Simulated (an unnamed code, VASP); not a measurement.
# MoS2: VASP beside the unnamed code, part 2 of 2

Aim: how closely do two programs agree when they are given the same cell, functional and k mesh? Of the first pair: The structure shown is the start of the unnamed-code relaxation below; VASP solves that cell, so the two are compared at the walk's first step.

VASP 6.6.1 and the unnamed code.

So far: The structure; the unnamed code: relaxation, PBE with D3(BJ); VASP: single point, PBE with D3(BJ), start cell, pair 1.

### Step 3. VASP: single point, PBE with D3(BJ), start cell, pair 1 (continued)

Level of this step: PBE with D3(BJ), no spin polarisation; plane waves and PAW (S, Mo_sv) (VASP).

Numbers of over 12 decimals in the logs are rounded to 6 here.

Parts of OUTCAR (step 3):

```text
ion  position               nearest neighbor table
   1  0.333  0.667  0.000-   5 2.46   5 2.46   5 2.46
   2  0.333  0.667  0.253-   5 2.46   5 2.46   5 2.46
   3  0.000  0.000  0.500-   6 2.46   6 2.46   6 2.46
   4  0.000  0.000  0.753-   6 2.46   6 2.46   6 2.46
   5  0.000  0.000  0.126-   2 2.46   2 2.46   1 2.46   1 2.46   2 2.46   1 2.46
   6  0.333  0.667  0.626-   4 2.46   4 2.46   3 2.46   3 2.46   4 2.46   3 2.46

  LATTYP: Found a hexagonal cell.
 ALAT       =     3.3000000000
 C/A-ratio  =     3.7424242424

 Subroutine GETGRP returns: Found 24 space group operations
 (whereof  6 operations were pure point group operations)

The static configuration has the point symmetry C_3v.
 The point group associated with its full space group is D_6h.

 Found     20 irreducible k-points:

   k-points           NKPTS =     20   k-points in BZ     NKDIM =     20   number of bands    NBANDS=     32

   dimension x,y,z NGX =    24 NGY =   24 NGZ =   84
   dimension x,y,z NGXF=    48 NGYF=   48 NGZF=  168

   ENCUT  =  400.0 eV  29.40 Ry    5.42 a.u.   5.38  5.38 20.14*2*pi/ulx,y,z

   NELECT =      52.0000    total number of electrons

 k-points in reciprocal lattice and weights: Automatic mesh
   0.00000000  0.00000000  0.00000000       0.008
   0.12500000  0.00000000  0.00000000       0.047
   0.25000000  0.00000000  0.00000000       0.047
   0.37500000 -0.00000000  0.00000000       0.047
   0.50000000  0.00000000  0.00000000       0.023
   0.12500000  0.12500000  0.00000000       0.047
   0.25000000  0.12500000  0.00000000       0.094
   0.37500000  0.12500000  0.00000000       0.094
   0.25000000  0.25000000  0.00000000       0.047
[...]
0.25000000  0.25000000  0.50000000       0.047
   0.37500000  0.25000000  0.50000000       0.047

 average (electrostatic) potential at core
       1 -85.4074       2 -85.4074       3 -85.4074       4 -85.4074       5 -75.9242
       6 -75.9242

 E-fermi :   6.9724

 k-point     1 :       0.0000    0.0000    0.0000
  band No.  band energies     occupation
    ...
     22       4.2824      2.00000
     23       4.2824      2.00000
     24       5.5790      2.00000
     25       5.7456      2.00000
     26       6.6096      2.00000
     27       8.3078      0.00000
     28       8.3079      0.00000
     29       8.3350      0.00000
     30       8.3351      0.00000
     31       8.4833      0.00000
    ...

 k-point     2 :       0.1250    0.0000    0.0000
  band No.  band energies     occupation
    ...
     22       3.9923      2.00000
     23       4.5104      2.00000
     24       5.5694      2.00000
     25       5.6894      2.00000
     26       6.1274      2.00000
     27       8.1244      0.00000
     28       8.1375      0.00000
     29       8.2579      0.00000
     30       8.2967      0.00000
     31       8.4590      0.00000
    ...

 k-point     3 :       0.2500    0.0000    0.0000
  band No.  band energies     occupation
    ...
     22       3.9755      2.00000
     23       4.3805      2.00000
     24       5.0444      2.00000
     25       5.2132      2.00000
     26       5.3409      2.00000
     27       7.7246      0.00000
     28       7.8746      0.00000
     29       8.0726      0.00000
     30       8.3059      0.00000
     31       8.4464      0.00000
    ...

 Edisp (eV)   -2.33201

  Total      -9.58678    -9.58678    -5.19263     0.00000     0.00000    -0.00000
  in kB    -131.87359  -131.87361   -71.42871     0.00000     0.00000    -0.00000
  external pressure =     -111.73 kB  Pullay stress =        0.00 kB

  energy-cutoff  :      400.00
  volume of cell :      116.47
      direct lattice vectors                 reciprocal lattice vectors
     3.300000000  0.000000000  0.000000000     0.303030303  0.174954617  0.000000000
    -1.650000000  2.857884000  0.000000000     0.000000000  0.349909234  0.000000000
     0.000000000  0.000000000 12.350000000     0.000000000  0.000000000  0.080971660

 POSITION                                       TOTAL-FORCE (eV/Angst)
 -----------------------------------------------------------------------------------
     -0.00000      1.90526      0.00000        -0.000000     -0.000000      0.665462
     -0.00000      1.90526      3.12000        -0.000000     -0.000000     -0.665462
      0.00000      0.00000      6.17500         0.000000     -0.000000      0.665462
      0.00000      0.00000      9.29500         0.000000     -0.000000     -0.665462
      0.00000      0.00000      1.56000        -0.000000      0.000000      0.000000
     -0.00000      1.90526      7.73500         0.000000     -0.000000      0.000000
 -----------------------------------------------------------------------------------
    total drift:                                0.000000     -0.000000     -0.000046

  FREE ENERGIE OF THE ION-ELECTRON SYSTEM (eV)
  ---------------------------------------------------
  free  energy   TOTEN  =       -45.7092240907 eV

  energy  without entropy=      -45.7092240907  energy(sigma->0) =      -45.70922409

 total charge
# of ion       s       p       d       tot
------------------------------------------
    1        1.363   2.306   0.000   3.670
    2        1.363   2.306   0.000   3.670
    3        1.363   2.306   0.000   3.670
    4        1.363   2.306   0.000   3.670
    5        2.271   6.185   3.827  12.283
    6        2.271   6.185   3.827  12.283
--------------------------------------------------
tot          9.995  21.595   7.654  39.245

[... 3 further parts left out ...]
```

The run ends at a pressure of -11.17 GPa, with forces up to 0.67 eV/Å.

### Step 4. Side by side

Known differences besides the potentials themselves: fixed occupations in the unnamed code, narrow Gaussian smearing in VASP; the cutoff is 420 eV in the unnamed code and 400 eV in VASP. Total energies have different zeros and are not compared.

Forces (eV/Å; atoms numbered as in POSCAR):

```tsv
atom	unnamed code x, y, z	VASP x, y, z
S1	0.000, 0.000, 0.660	0.000, 0.000, 0.665
S2	0.000, 0.000, -0.660	0.000, 0.000, -0.665
S3	0.000, 0.000, 0.660	0.000, 0.000, 0.665
S4	0.000, 0.000, -0.660	0.000, 0.000, -0.665
Mo5	0.000, 0.000, 0.000	0.000, 0.000, 0.000
Mo6	0.000, 0.000, 0.000	0.000, 0.000, 0.000
```

The forces differ by 2.4 meV/Å r.m.s., which is 0.8 % of the r.m.s. force of 0.314 eV/Å (both taken over all components).

### Step 5. The unnamed code: relaxation, PBE with D3(BJ)

This run makes the geometry at which the two programs are then compared. The cell compared in this pair holds 112.33 Å³, against 116.47 Å³ for the pair before.

The structure compared here is the end of the unnamed-code relaxation.

This is the run of step 2 again, met here at its other cell.

### Step 6. VASP: single point, PBE with D3(BJ), cell relaxed in part, pair 2

The same cell, functional and mesh now go to VASP, with its own data sets.

Input file INCAR:

```
SYSTEM = MoS2
PREC = Accurate
ENCUT = 500
EDIFF = 1E-06
NELM = 120
ISMEAR = 0
SIGMA = 0.01
LREAL = .FALSE.
ALGO = Normal
GGA = PE
IVDW = 12
NBANDS = 32
LASPH = .TRUE.
LORBIT = 11
LWAVE = .FALSE.
LCHARG = .FALSE.
ISIF = 2
GGA_COMPAT = .FALSE.
EFERMI = MIDGAP
KPAR = 2
```

Input file POSCAR:

```
MoS2
1.0
    3.3000000000      0.0000000000      0.0000000000
   -1.6500000000      2.8578838325      0.0000000000
    0.0000000000      0.0000000000     11.9105501584
S Mo
4 2
Direct
    0.3333333333      0.6666666667      0.9988231058
    0.3333333333      0.6666666667      0.2538084732
    0.0000000000      0.0000000000      0.4988231058
    0.0000000000      0.0000000000      0.7538084732
    0.0000000000      0.0000000000      0.1263157895
    0.3333333333      0.6666666667      0.6263157895
```

Input file KPOINTS:

```
Automatic mesh
0
Gamma
8 8 2
0 0 0
```

PAW data sets: S and Mo_sv (PBE family, release 64).

Launch:

```bash
> mpirun -np 2 vasp_std
```

The program printed:

```text
[... set-up lines as in an earlier step ...]
 entering main loop
       N       E                     dE             d eps       ncg     rms          rms(c)
DAV:   1     0.434257617326E+03    0.43426E+03   -0.28816E+04  1432   0.148E+03
DAV:   2    -0.219604978914E+02   -0.45622E+03   -0.44468E+03  1576   0.382E+02
DAV:   3    -0.461715090209E+02   -0.24211E+02   -0.24041E+02  1688   0.777E+01
DAV:   4    -0.466666317535E+02   -0.49512E+00   -0.49402E+00  1576   0.109E+01
[...]
DAV:  13    -0.433657397985E+02   -0.12350E-04   -0.13128E-04  1648   0.600E-02    0.113E-02
DAV:  14    -0.433657431934E+02   -0.33949E-05   -0.94181E-06  1368   0.157E-02    0.105E-02
DAV:  15    -0.433657437860E+02   -0.59264E-06   -0.22500E-06  1392   0.676E-03
   1 F= -.45786402E+02 E0= -.45786402E+02  d E =0.000000E+00
```

From OUTCAR (step 6):

```text
 Edisp (eV)   -2.42066

  Total      -8.07350    -8.07350    -0.10581     0.00000    -0.00000     0.00000
  in kB    -115.15476  -115.15476    -1.50924     0.00000    -0.00000     0.00000
  external pressure =      -77.27 kB  Pullay stress =        0.00 kB

 POSITION                                       TOTAL-FORCE (eV/Angst)
 -----------------------------------------------------------------------------------
     -0.00000      1.90526     11.89653        -0.000000     -0.000000      0.010221
     -0.00000      1.90526      3.02300        -0.000000      0.000000     -0.010221
      0.00000      0.00000      5.94126         0.000000     -0.000000      0.010221
      0.00000      0.00000      8.97827         0.000000     -0.000000     -0.010221
      0.00000      0.00000      1.50449        -0.000000      0.000000     -0.000000
     -0.00000      1.90526      7.45977         0.000000     -0.000000      0.000000
 -----------------------------------------------------------------------------------
    total drift:                                0.000000     -0.000000      0.000047

  FREE ENERGIE OF THE ION-ELECTRON SYSTEM (eV)
  ---------------------------------------------------
  free  energy   TOTEN  =       -45.7864018908 eV

  energy  without entropy=      -45.7864018908  energy(sigma->0) =      -45.78640189

[... 1 part as in an earlier step ...]

[... 2 further parts left out ...]
[key lines of the parts left out:]
E-fermi :   7.4656
```

The run ends at a pressure of -7.73 GPa, with forces up to 0.010 eV/Å.

### Step 7. Comparison

What differs besides the data sets and the points named for the pairs above, as far as they apply: the cutoff is 420 eV in the unnamed code and 500 eV in VASP; the unnamed code's pressure holds a Pulay correction, VASP's none. Total energies have different zeros and are not compared.

Compared:

```tsv
quantity	unnamed code	VASP	difference
pressure (GPa)	-7.61	-7.73	+0.12
gap on the k mesh (eV)	0.411	0.429	-0.018
```

The largest component of a force difference here is 11 meV/Å. A gap on the mesh is an upper bound, since the band edges may lie between its points.

### Step 8. Summary of results

| Property | Result |
| --- | --- |
| r.m.s. force difference (single point, PBE with D3(BJ), start cell, pair 1) | 0.75 % of the r.m.s. force |
| difference in gap on the k mesh (single point, PBE with D3(BJ), cell relaxed in part, pair 2) | -0.018 eV |

What this shows: The r.m.s. force difference is 0.75 % of the r.m.s. force (single point, PBE with D3(BJ), start cell, pair 1), within the 3 % picked in this series as the mark of a large difference. How closely two codes agree says nothing of how well the functional describes the real material.

[Lines on the potential files, build, host, timing and source positions are cut from VASP's logs without a mark.]

[Logs are printed without paths, hosts, clocks, repeated set-up lines and the standing remarks that a program may print on its own settings, such as how far it seeks lower states.]

[Hosts, paths, dates, database ids (printed as entryN), source tags and the programs' standing remarks are cut or masked in the printed files.]

[VASP runs that did not converge can be left out without a line of their own.]
